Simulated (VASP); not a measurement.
Runs of VASP 6.6.1 on RuSe. The structure is cubic, space group Pm-3m (No. 221). Conventional cell: a = 3.188 Å, b = 3.188 Å, c = 3.188 Å, α = 90.00°, β = 90.00°, γ = 90.00°. Ru (site symmetry m-3m) is surrounded by 8 Se at 2.76 Å. Around Se (site symmetry m-3m) lie 8 Ru at 2.76 Å. The cell comes from a database or a generator and needn't be the stable form of this composition.

```tsv
spin	U	fixed moment (μB)	gap on the mesh (eV)	pressure (GPa)	moment (μB)
collinear, ferromagnetic start	Ru d U = 3 eV	4	-	28.1	4.00
collinear, random start	Ru d U = 3 eV	-	none	-6.1	1.42
collinear, ferromagnetic start	Ru d U = 3 eV	-	none	-6.1	1.42
collinear, zero start	Ru d U = 3 eV	-	none	-9.3	(a)
collinear, ferromagnetic start	Ru d U = 6 eV	3	-	22.2	3.00
```

Alike in all rows: task single point; level PBE+U; potentials or basis VASP PAW PBE potentials, release 64 (Ru_pv, Se); cell as given; k mesh 6 × 6 × 6; cutoff (eV) 520; smearing gaussian 0.05 eV.

**Question.** Estimate the missing entries.

**Answer.** (a) 0.00.

Caveats: the moment is held away from its start (some runs); the total moment is fixed, so each spin has its own Fermi level (some runs); the pressure on the cell as given is tens of GPa (some runs).

A k mesh can miss the band edges, and the runs leave out spin-orbit coupling on Ru, Se.

A gap of «none» marks a metal or a gap under the smearing width.

Cost: 5 timed runs behind this (PBE+U single point; inputs of 2 atoms) needed 15 to 16 s of wall time each (median 16 s), on one MPI rank of Intel Xeon Platinum 8559C (Emerald Rapids). Launch command: `mpirun -np 1 vasp_std > vasp.out`. The hosts were shared with other jobs, which can slow a run.
